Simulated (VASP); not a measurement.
Calculation: PBE GGA, VASP's PBE PAW potentials (set 64) (plane waves; VASP).

VASP ran on this input.

KPOINTS:
```
k-points along high-symmetry lines
10
Line-mode
Reciprocal
  0.000000   0.000000   0.000000 ! GAMMA
  0.000000   0.500000   0.000000 ! M

  0.000000   0.500000   0.000000 ! M
 -0.333333   0.666667   0.000000 ! K

 -0.333333   0.666667   0.000000 ! K
  0.000000   0.000000   0.000000 ! GAMMA

  0.000000   0.000000   0.000000 ! GAMMA
  0.000000   0.000000   0.500000 ! A

  0.000000   0.000000   0.500000 ! A
  0.000000   0.500000   0.500000 ! L

  0.000000   0.500000   0.500000 ! L
 -0.333333   0.666667   0.500000 ! H

 -0.333333   0.666667   0.500000 ! H
  0.000000   0.000000   0.500000 ! A

  0.000000   0.500000   0.500000 ! L
  0.000000   0.500000   0.000000 ! M

 -0.333333   0.666667   0.500000 ! H
 -0.333333   0.666667   0.000000 ! K
```

INCAR:
```
! general
SYSTEM   =  AlCr2C
PREC     =  Accurate
ENCUT    =  520   ! plane-wave cut-off (eV)
LREAL    =  .FALSE.   ! projection in real space or not
LASPH    =  .TRUE.   ! aspherical one-centre terms
ICHARG   =  11   ! fixed density

! electronic loop
EDIFF    =  1E-7
NELM     =  100
ALGO     =  Normal   ! blocked Davidson
LMAXMIX  =  4

! smearing
ISMEAR   =  0
SIGMA    =  0.05   ! width (eV)

! functional
GGA      =  PE   ! PBE

! output
LWAVE    =  .FALSE.
LCHARG   =  .FALSE.
LORBIT   =  11   ! lm-projected
```

File POSCAR:
```
AlCr2C
1
    1.4199839659    -2.4594847128     0.0000000000
    1.4199839659     2.4594847128    -0.0000000000
    0.0000000000    -0.0000000000    12.6933129117
Al Cr C
2 4 2
Direct
  0.3333330000   0.6666670000   0.7500000000
  0.6666670000   0.3333330000   0.2500000000
  0.3333330000   0.6666670000   0.0845913047
  0.6666670000   0.3333330000   0.5845913047
  0.6666670000   0.3333330000   0.9154086953
  0.3333330000   0.6666670000   0.4154086953
  1.0000000000   1.0000000000   1.0000000000
  1.0000000000   1.0000000000   0.5000000000
```

POTCAR, in this order: Al Cr_pv C (PBE.64 set). Program: vasp_std. Read from the step before: CHGCAR.

The resulting files:

### OUTCAR
```
 ion  position               nearest neighbor table
   1  0.333  0.667  0.750-   4 2.66   5 2.66   4 2.66   5 2.66   4 2.66   5 2.66
   2  0.667  0.333  0.250-   3 2.66   6 2.66   3 2.66   6 2.66   3 2.66   6 2.66
   3  0.333  0.667  0.085-   7 1.96   7 1.96   7 1.96   2 2.66   2 2.66   2 2.66   5 2.70   5 2.70
                             5 2.70
   4  0.667  0.333  0.585-   8 1.96   8 1.96   8 1.96   1 2.66   1 2.66   1 2.66   6 2.70   6 2.70
                             6 2.70
   5  0.667  0.333  0.915-   7 1.96   7 1.96   7 1.96   1 2.66   1 2.66   1 2.66   3 2.70   3 2.70
                             3 2.70
   6  0.333  0.667  0.415-   8 1.96   8 1.96   8 1.96   2 2.66   2 2.66   2 2.66   4 2.70   4 2.70
                             4 2.70
   7  0.000  0.000  0.000-   3 1.96   5 1.96   5 1.96   3 1.96   5 1.96   3 1.96
   8  0.000  0.000  0.500-   4 1.96   6 1.96   4 1.96   6 1.96   4 1.96   6 1.96
  LATTYP: Found a hexagonal cell.
 ALAT       =     2.8399682245
 C/A-ratio  =     4.4695263850
 Subroutine PRICEL returns:
 Original cell was already a primitive cell.
 Subroutine GETGRP returns: Found 24 space group operations
The static configuration has the point symmetry D_3d.
 The point group associated with its full space group is D_6h.
The dynamic configuration has the point symmetry D_3d.
 Subroutine INISYM returns: Found 24 space group operations
   k-points           NKPTS =     90   k-points in BZ     NKDIM =     90   number of bands    NBANDS=     37
   number of dos      NEDOS =    301   number of ions     NIONS =      8
   total plane-waves  NPLWV =  55296
   dimension x,y,z NGX =    24 NGY =   24 NGZ =   96
   dimension x,y,z NGXF=    48 NGYF=   48 NGZF=  192
   ions per type =               2   4   2
   PREC   = accura    normal or accurate (medium, high low for compatibility)
   ISTART =      0    job   : 0-new  1-cont  2-samecut
   ICHARG =     11    charge: 1-file 2-atom 10-const
   ISPIN  =      1    spin polarized calculation?
   LNONCOLLINEAR =      F non collinear calculations
   LSORBIT =      F    spin-orbit coupling
   INIWAV =      1    electr: 0-lowe 1-rand  2-diag
   ENCUT  =  520.0 eV  38.22 Ry    6.18 a.u.   5.28  5.28 23.60*2*pi/ulx,y,z
   NELM   =    100;   NELMIN=  2; NELMDL= -5     # of ELM steps
   EDIFF  = 0.1E-06   stopping-criterion for ELM
   LREAL  =      F    real-space projection
   NLSPLINE    = F    spline interpolate recip. space projectors
   LMAXMIX     =    4 max onsite mixed and CHGCAR
   VOSKOWN=      0    Vosko Wilk Nusair interpolation
   EDIFFG = 0.1E-05   stopping-criterion for IOM
   NSW    =      0    number of steps for IOM
   NBLOCK =      1;   KBLOCK =      1    inner block; outer block
   IBRION =     -1    ionic relax: 0-MD 1-quasi-New 2-CG
   NFREE  =      0    steps in history (QN), initial steepest desc. (CG)
   ISIF   =      2    stress and relaxation
   ISYM   =      2    0-nonsym 1-usesym 2-fastsym
   TEIN   =    0.0    initial temperature
   TEBEG  =    0.0;   TEEND  =   0.0 temperature during run
   SMASS  =  -3.00    Nose mass-parameter (am)
   PSTRESS=    0.0 pullay stress
   NELECT =      62.0000    total number of electrons
   EFERMI =   0.00;   METHOD = LEGACY
   ISMEAR =     0;   SIGMA  =   0.05  broadening in eV -4-tet -1-fermi 0-gaus
   IALGO  =     38    algorithm
   LDIAG  =      T    sub-space diagonalisation (order eigenvalues)
   IMIX   =      4    mixing-type and parameters
     AMIX     =   0.40;   BMIX     =  1.00
     AMIX_MAG =   1.60;   BMIX_MAG =  1.00
     AMIN     =   0.10
   GGA     = PE    functional components
   VOSKOWN =     0    Vosko Wilk Nusair interpolation
   LHFCALC =     F    Hartree Fock is set to
   LHFONE  =     F    Hartree Fock one center treatment
   AEXX    =    0.0000 exact exchange contribution
   IVDW    =     0    specifies the selected vdW correction
   LEPSILON=     F    determine dielectric tensor
   LRPA    =     F    only Hartree local field effects (RPA)
  energy-cutoff  :      520.00
  volume of cell :       88.66
      direct lattice vectors                 reciprocal lattice vectors
     1.419983966 -2.459484713  0.000000000     0.352116652 -0.203294616  0.000000000
...
```

OSZICAR:
```
       N       E                     dE             d eps       ncg     rms          rms(c)
DAV:   1     0.713857044510E+03    0.71386E+03   -0.35311E+04  6668   0.190E+03
DAV:   2    -0.945014451612E+01   -0.72331E+03   -0.70604E+03  6680   0.552E+02
DAV:   3    -0.633382889983E+02   -0.53888E+02   -0.52358E+02  9154   0.147E+02
DAV:   4    -0.653982203186E+02   -0.20599E+01   -0.19739E+01  8417   0.240E+01
DAV:   5    -0.654739820392E+02   -0.75762E-01   -0.68336E-01  8739   0.412E+00
DAV:   6    -0.654817093849E+02   -0.77273E-02   -0.77268E-02  9810   0.774E-01
DAV:   7    -0.654820098703E+02   -0.30049E-03   -0.30048E-03  9479   0.128E-01
DAV:   8    -0.654820245340E+02   -0.14664E-04   -0.14664E-04  9951   0.218E-02
DAV:   9    -0.654820254787E+02   -0.94474E-06   -0.94503E-06  7311   0.390E-03
DAV:  10    -0.654820255666E+02   -0.87881E-07   -0.87046E-07  5678   0.113E-03
   1 F= -.65482026E+02 E0= -.65479931E+02  d E =-.418909E-02
```

### OUTCAR
```
 val. band max:       10.0156742768   @ k =  -0.1481   0.2963   0.0000

 cond. band min:      10.0353912726   @ k =   0.0000   0.3889   0.5000



 k-point     1 :       0.0000    0.0000    0.0000
  band No.  band energies     occupation
      1     -33.4457      2.00000
      2     -33.4443      2.00000
      3     -33.2428      2.00000
      4     -33.2428      2.00000
      5     -33.2428      2.00000
      6     -33.2428      2.00000
      7     -33.2039      2.00000
      8     -33.2039      2.00000
      9     -33.2039      2.00000
     10     -33.2039      2.00000
     11     -33.1577      2.00000
     12     -33.1561      2.00000
     13      -3.4636      2.00000
     14      -3.3712      2.00000
     15       0.3952      2.00000
     16       1.1137      2.00000
     17       2.7210      2.00000
     18       3.8669      2.00000
     19       6.0305      2.00000
     20       6.0305      2.00000
     21       6.0328      2.00000
     22       6.0328      2.00000
     23       6.7296      2.00000
     24       7.4911      2.00000
     25       8.5666      2.00000
     26       8.7980      2.00000
     27       8.9029      2.00000
     28       8.9029      2.00000
     29       8.9175      2.00000
     30       8.9175      2.00000
     31       9.7315      2.00000
     32       9.7315      2.00000
     33       9.7612      2.00000
     34       9.7612      2.00000
     35      10.5420      0.00000
     36      10.5432      0.00000
     37      10.5866      0.00000

 k-point     2 :       0.0000    0.0556    0.0000
  band No.  band energies     occupation
      1     -33.4439      2.00000
      2     -33.4425      2.00000
      3     -33.2528      2.00000
      4     -33.2528      2.00000
      5     -33.2458      2.00000
      6     -33.2457      2.00000
      7     -33.2105      2.00000
      8     -33.2105      2.00000
      9     -33.2048      2.00000
     10     -33.2048      2.00000
     11     -33.1567      2.00000
     12     -33.1552      2.00000
...
```

The density is held fixed in this step, so its total energy and stress have no physical meaning.

The compound is AlCr2C in the sg194 structure. It was relaxed first. The run is not spin-polarised, so no magnetic state was tried. In it the compound is a metal: bands cross the Fermi level, and the "val. band max" and "cond. band min" lines only give the sampled levels just below and above it, not the edges of a gap.
